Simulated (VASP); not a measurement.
# Ga2SnO (P-3m1) in VASP: relaxation of cell and atoms with PBE

Aim: the relaxation of cell and atoms of Ga2SnO with PBE.

All numbers are computed with VASP 6.6.1; they aren't measurements. Logs are shortened: lines on timing, memory, paths and dates and some standing lists are left out, and cuts for length are marked.

## 1. The crystal as given

The structure is trigonal, space group P-3m1 (No. 164). The conventional cell has a = 3.462 Å, b = 3.462 Å, c = 6.217 Å, α = 90.00°, β = 90.00°, γ = 120.00°. Ga (site symmetry 3m) is surrounded by 3 Sn at 2.48 Å and 3 O at 2.58 Å. Around Sn (site symmetry -3m) lie 6 Ga at 2.48 Å. Around O (site symmetry -3m) lie 6 Ga at 2.58 Å.

The cell was built by a generator and needn't be a form met in nature.

## 2. Relaxation of cell and atoms, PBE

The input, INCAR:

```
SYSTEM = Ga2SnO
ALGO     = Fast           ! electronic algorithm
EDIFF    = 1E-4           ! SCF threshold, eV
EDIFFG   = -0.08          ! ionic threshold
ENCUT    = 520            ! plane-wave cutoff, eV
GGA      = PE             ! functional
IBRION   = 2              ! ionic algorithm
ISIF     = 3              ! what is computed and relaxed
ISMEAR   = 0              ! smearing method
LASPH    = .TRUE.         ! aspherical terms in the spheres
LCHARG   = .FALSE.        ! write CHGCAR
LREAL    = .FALSE.        ! projectors in reciprocal space
LWAVE    = .FALSE.        ! write WAVECAR
NELM     = 60             ! most SCF steps
NSW      = 24             ! ionic steps
PREC     = Normal         ! precision mode
SIGMA    = 0.15           ! smearing width, eV
```

The input, KPOINTS:

```
k-points
0
G
  5 5 3
  0 0 0
```

The input, POSCAR:

```
Ga2SnO
1.0
    3.4618647900      0.0000000000      0.0000000000
   -1.7309323900      2.9980628500      0.0000000000
    0.0000000000      0.0000000000      6.2172279600
Ga Sn O
2 1 1
Direct
    0.6666666700      0.3333333300      0.7629314700
    0.3333333300      0.6666666700      0.2370685300
    0.0000000000      0.0000000000      0.0000000000
    0.0000000000      0.0000000000      0.5000000000
```

Potentials or basis: VASP PAW PBE potentials, release 64 (Ga_d, Sn_d, O).

Command:

```sh
> cat potpaw_PBE.64/Ga_d/POTCAR potpaw_PBE.64/Sn_d/POTCAR potpaw_PBE.64/O/POTCAR > POTCAR
> mpirun -np 1 vasp_std > vasp.out
```

OUTCAR:

```text
SYSTEM = Ga2SnO
   EDIFF = 1E-4
   EDIFFG = -0.08
   ENCUT = 520
   GGA = PE
   IBRION = 2
   ISIF = 3
   ISMEAR = 0
   LASPH = .TRUE.
   LREAL = .FALSE.
   NELM = 60
   NSW = 24
   PREC = Normal

 ion  position               nearest neighbor table
   1  0.667  0.333  0.763-   3 2.48   3 2.48   3 2.48
   2  0.333  0.667  0.237-   3 2.48   3 2.48   3 2.48
   3  0.000  0.000  0.000-   1 2.48   2 2.48   2 2.48   1 2.48   1 2.48   2 2.48
   4  0.000  0.000  0.500-

  LATTYP: Found a hexagonal cell.
 ALAT       =     3.4618647900
 C/A-ratio  =     1.7959187713

  Lattice vectors:

 A1 = (   3.4618647900,   0.0000000000,   0.0000000000)
 A2 = (  -1.7309323900,   2.9980628500,   0.0000000000)
 A3 = (   0.0000000000,   0.0000000000,   6.2172279600)

Analysis of symmetry for initial positions (statically):
=====================================================================
 Subroutine PRICEL returns:
 Original cell was already a primitive cell.

 Routine SETGRP: Setting up the symmetry group for a
 hexagonal supercell.

 Subroutine GETGRP returns: Found 12 space group operations
 (whereof 12 operations were pure point group operations)
 out of a pool of 24 trial point group operations.

The static configuration has the point symmetry D_3d.

Analysis of symmetry for dynamics (positions and initial velocities):
=====================================================================
 Subroutine PRICEL returns:
 Original cell was already a primitive cell.

 Routine SETGRP: Setting up the symmetry group for a
 hexagonal supercell.

 Subroutine GETGRP returns: Found 12 space group operations
 (whereof 12 operations were pure point group operations)
 out of a pool of 24 trial point group operations.

The dynamic configuration has the point symmetry D_3d.

 Subroutine INISYM returns: Found 12 space group operations
 (whereof 12 operations are pure point group operations),
 and found     1 'primitive' translations

----------------------------------------------------------------------------------------

                                     Primitive cell

  volume of cell :      64.5279

  direct lattice vectors                    reciprocal lattice vectors
     3.461864790  0.000000000  0.000000000     0.288861657  0.166774355  0.000000000
    -1.730932390  2.998062850  0.000000000     0.000000000  0.333548711  0.000000000
     0.000000000  0.000000000  6.217227960     0.000000000  0.000000000  0.160843387

  length of vectors
     3.461864790  3.461864785  6.217227960     0.333548711  0.333548711  0.160843387

  position of ions in fractional coordinates (direct lattice)
     0.666666670  0.333333330  0.762931470
     0.333333330  0.666666670  0.237068530
     0.000000000  0.000000000  0.000000000
     0.000000000  0.000000000  0.500000000

  ion indices of the primitive-cell ions
   primitive index   ion index
                 1           1
                 2           2
                 3           3
                 4           4

----------------------------------------------------------------------------------------

 KPOINTS: k-points

Automatic generation of k-mesh.
 Grid dimensions read from file:
 generate k-points for:    5    5    3

 Generating k-lattice:

  Cartesian coordinates                     Fractional coordinates (reciprocal lattice)
     0.057772331  0.033354871  0.000000000     0.200000000 -0.000000000  0.000000000
     0.000000000  0.066709742  0.000000000     0.000000000  0.200000000  0.000000000
     0.000000000  0.000000000  0.053614462     0.000000000  0.000000000  0.333333333

  Length of vectors
     0.066709742  0.066709742  0.053614462

  Shift w.r.t. Gamma in fractional coordinates (k-lattice)
     0.000000000  0.000000000  0.000000000

 Subroutine IBZKPT returns following result:
 ===========================================

 Found     12 irreducible k-points:

 Following reciprocal coordinates:
            Coordinates               Weight
  0.000000  0.000000  0.000000      1.000000
  0.200000  0.000000  0.000000      6.000000
  0.400000  0.000000  0.000000      6.000000
  0.200000  0.200000  0.000000      6.000000
  0.400000  0.200000  0.000000      6.000000
  0.000000  0.000000  0.333333      2.000000
  0.200000  0.000000  0.333333      6.000000
  0.000000  0.200000  0.333333      6.000000
  0.400000  0.000000  0.333333      6.000000
  0.000000  0.400000  0.333333      6.000000
  0.200000  0.200000  0.333333     12.000000
  0.400000  0.200000  0.333333     12.000000
   k-points           NKPTS =     12   k-points in BZ     NKDIM =     12   number of bands    NBANDS=     27
   number of dos      NEDOS =    301   number of ions     NIONS =      4
   total plane-waves  NPLWV =  14400
   dimension x,y,z NGX =    20 NGY =   20 NGZ =   36
   dimension x,y,z NGXF=    40 NGYF=   40 NGZF=   72
   ions per type =               2   1   1
   NGX,Y,Z   is equivalent  to a cutoff of   9.60,  9.60,  9.63 a.u.
   NGXF,Y,Z  is equivalent  to a cutoff of  19.21, 19.21, 19.25 a.u.
 SYSTEM =  Ga2SnO
   PREC   = normal    normal or accurate (medium, high low for compatibility)
   ISTART =      0    job   : 0-new  1-cont  2-samecut
   ICHARG =      2    charge: 1-file 2-atom 10-const
   ISPIN  =      1    spin polarized calculation?
   LNONCOLLINEAR =      F non collinear calculations
   LSORBIT =      F    spin-orbit coupling
   LASPH  =      T    aspherical Exc in radial PAW
   ENCUT  =  520.0 eV  38.22 Ry    6.18 a.u.   6.44  6.44 11.56*2*pi/ulx,y,z
   NELM   =     60;   NELMIN=  2; NELMDL= -5     # of ELM steps
   EDIFF  = 0.1E-03   stopping-criterion for ELM
   LREAL  =      F    real-space projection
   EDIFFG = -.8E-01   stopping-criterion for IOM
   NSW    =     24    number of steps for IOM
   IBRION =      2    ionic relax: 0-MD 1-quasi-New 2-CG
   NFREE  =      1    steps in history (QN), initial steepest desc. (CG)
   ISIF   =      3    stress and relaxation
   ISYM   =      2    0-nonsym 1-usesym 2-fastsym
   POTIM  = 0.5000    time-step for ionic-motion
   TEBEG  =    0.0;   TEEND  =   0.0 temperature during run
   PSTRESS=    0.0 pullay stress
   NELECT =      46.0000    total number of electrons
   NUPDOWN=      -1.0000    fix difference up-down
   EMIN   =  10.00;   EMAX   =-10.00  energy-range for DOS
   EFERMI =   0.00;   METHOD = LEGACY
   ISMEAR =     0;   SIGMA  =   0.15  broadening in eV -4-tet -1-fermi 0-gaus
   EFERMI_NEDOS =   21; number of points for ismear=-14 and -15
   IALGO  =     68    algorithm
   IMIX   =      4    mixing-type and parameters
     AMIX     =   0.40;   BMIX     =  1.00
     AMIX_MAG =   1.60;   BMIX_MAG =  1.00
  volume/ion in A,a.u.               =      16.13       108.86
  Fermi-wavevector in a.u.,A,eV,Ry     =   1.462441  2.763612 29.099222  2.138732
  Thomas-Fermi vector in A             =   2.578654
   LORBIT       =      0    0 simple, 1 ext, 2 COOP (PROOUT), +10 PAW based schemes
   GGA     = PE    functional components
   LHFCALC =     F    Hartree Fock is set to
   AEXX    =    0.0000 exact exchange contribution
   IVDW    =     0    specifies the selected vdW correction
   LEPSILON=     F    determine dielectric tensor
   LRPA    =     F    only Hartree local field effects (RPA)
 conjugate gradient relaxation of ions
 non-spin polarized calculation
 RMM-DIIS sequential band-by-band and
 Gauss-broadening in eV      SIGMA  =   0.15
  energy-cutoff  :      520.00
  volume of cell :       64.53
 maximum number of plane-waves:      1751
   NGX = 13   NGY = 13   NGZ = 23

--------------------------------------- Ionic step        1  -------------------------------------------

 number of electron      45.9999983 magnetization

 Free energy of the ion-electron system (eV)
  ---------------------------------------------------
  ext. energy  EPLUGINS =         0.00000000
  ---------------------------------------------------
  free energy    TOTEN  =       -12.71918860 eV

  energy without entropy =      -12.69702769  energy(sigma->0) =      -12.70810814

------------------------ aborting loop because EDIFF is reached ----------------------------------------

  FORCE on cell =-STRESS in cart. coord.  units (eV):
  Direction    XX          YY          ZZ          XY          YZ          ZX
  --------------------------------------------------------------------------------------
  -------------------------------------------------------------------------------------
  Total        9.0528490      9.0528490      8.2244032      0.0000000      0.0000000     -0.0000000
  in kB      224.7751169    224.7751165    204.2054611      0.0000004      0.0000000     -0.0000000
  external PRESSURE =     217.9185648 kB  Pullay stress =       0.0000000 kB
[... 23 lines left out ...]
  energy  without entropy=      -12.6970276919  energy(sigma->0) =      -12.70810814

--------------------------------------- Ionic step        2  -------------------------------------------

 number of electron      45.9999910 magnetization

 E-fermi :   4.2045     XC(G=0):  -9.8434

 val. band max:        4.1165718797   @ k =   0.4000   0.0000   0.0000
 cond. band min:       4.3833698950   @ k =   0.2000   0.2000   0.0000
 fundamental gap:      0.2667980153
 Fermi energy:         4.2044634637

 k-point     1 :       0.0000    0.0000    0.0000
  band No.  band energies     occupation
      1     -17.2284      2.00000
      2     -17.2283      2.00000
      3     -17.1972      2.00000
      4     -17.1910      2.00000
      5     -17.1910      2.00000
      6     -12.3648      2.00000
[... 418 lines left out ...]
  FREE ENERGIE OF THE ION-ELECTRON SYSTEM (eV)
  ---------------------------------------------------
  free  energy   TOTEN  =       -14.6869420016 eV

  energy  without entropy=      -14.6741620561  energy(sigma->0) =      -14.68055203

[... ionic steps 4 to 13 ...]

--------------------------------------- Ionic step       14  -------------------------------------------

 number of electron      46.0000129 magnetization

------------------------ aborting loop because EDIFF is reached ----------------------------------------

  FORCE on cell =-STRESS in cart. coord.  units (eV):
  Direction    XX          YY          ZZ          XY          YZ          ZX
  --------------------------------------------------------------------------------------
  -------------------------------------------------------------------------------------
  Total       -0.0155389     -0.0155389      1.1669504     -0.0000000     -0.0000000      0.0000000
  in kB       -0.3555998     -0.3555998     26.7049997     -0.0000000     -0.0000000      0.0000000
  external PRESSURE =       8.6646000 kB  Pullay stress =       0.0000000 kB
[... 61 lines left out ...]
  energy  without entropy=      -15.9317371551  energy(sigma->0) =      -15.94294535

--------------------------------------- Ionic step       16  -------------------------------------------

 number of electron      45.9999936 magnetization

 Free energy of the ion-electron system (eV)
  ---------------------------------------------------
  ext. energy  EPLUGINS =         0.00000000
  ---------------------------------------------------
  free energy    TOTEN  =       -15.98705156 eV

  energy without entropy =      -15.96572940  energy(sigma->0) =      -15.97639048

 E-fermi :   6.8729     XC(G=0): -10.9771

 val. band max:        6.7981173866   @ k =   0.0000   0.4000   0.3333
 cond. band min:       6.9360038555   @ k =   0.2000   0.2000   0.3333
 fundamental gap:      0.1378864689
 Fermi energy:         6.8729435218

 k-point     1 :       0.0000    0.0000    0.0000
  band No.  band energies     occupation
      1     -14.7992      2.00000
      2     -14.7763      2.00000
      3     -14.7763      2.00000
      4     -14.6283      2.00000
      5     -14.6283      2.00000
      6     -12.5925      2.00000
[... 380 lines left out ...]
  FREE ENERGIE OF THE ION-ELECTRON SYSTEM (eV)
  ---------------------------------------------------
  free  energy   TOTEN  =       -15.9870515580 eV

  energy  without entropy=      -15.9657293950  energy(sigma->0) =      -15.97639048

 reached required accuracy - stopping structural energy minimisation
```

It took 2.4 min on 1 thread of Intel Xeon Platinum 8259CL at 2.50GHz (Skylake/Cascade Lake), shared host; peak memory 0.15 GiB.

What came out:

| Property | Result |
| --- | --- |
| Free energy | -15.9871 eV |
| Relaxed volume | 17.51 Å³/atom |
| Relaxed cell | a = 3.188 Å, b = 3.188 Å, c = 7.959 Å, α = 90.00°, β = 90.00°, γ = 120.00° |
| Space group after relaxing (to 0.05 Å) | P-3m1 (No. 164) |
| Energy gained by relaxing | 817.0 meV/atom |
| Ionic steps | 16 |
| Pressure after relaxing | 0.2 GPa |
| Largest force after relaxing | 0.031 eV/Å |
| Band gap on the k mesh | none (metal or under the smearing width) |

Forces on the atoms (eV/Å):
```
Ga   0.000  0.000 -0.031
Ga   0.000  0.000  0.031
Sn   0.000  0.000  0.000
O    0.000  0.000  0.000
```

The path:
| step | energy change (eV) | largest force (eV/Å) | pressure (GPa) | volume (Å³) |
| --- | --- | --- | --- | --- |
| 1 | 0.0000 | 5.1228 | 21.79 | 64.53 |
| 2 | -1.9258 | 1.3911 | -7.55 | 87.26 |
| 3 | -1.9678 | 1.7800 | -5.47 | 83.22 |
| 4 | -2.4914 | 1.2528 | -3.72 | 78.19 |
| 5 | -2.9087 | 0.0442 | 2.69 | 70.24 |
| 6 | -3.0453 | 0.6504 | 1.03 | 71.63 |
| 7 | -3.0463 | 0.7029 | 0.66 | 71.75 |
| 8 | -3.1140 | 0.2198 | -0.93 | 72.79 |
| 9 | -3.1262 | 0.0122 | -1.37 | 73.26 |
| 10 | -3.1273 | 0.0918 | -2.09 | 73.42 |
| 11 | -3.1568 | 0.3560 | 0.57 | 70.44 |
| 12 | -3.1568 | 0.2686 | -0.62 | 70.56 |
| 13 | -3.1569 | 0.3494 | 0.80 | 70.50 |
| 14 | -3.1979 | 0.4540 | 0.87 | 70.01 |
| 15 | -3.2350 | 0.5147 | 0.53 | 69.20 |
| 16 | -3.2679 | 0.0310 | 0.21 | 70.06 |

Final structure:
```
Ga Sn O
1.0
     3.18814    0.00000    0.00000
    -1.59407    2.76101    0.00000
     0.00000    0.00000    7.95872
Ga Sn O
2 1 1
Direct
  0.66667 0.33333 0.67701
  0.33333 0.66667 0.32299
  0.00000 0.00000 0.00000
  0.00000 0.00000 0.50000
```

Caveat: the k mesh is coarse (spacing up to 0.42 Å⁻¹), so the values aren't converged; the relaxation stopped at a loose force limit of 0.08 eV/Å, so its end isn't a converged minimum.
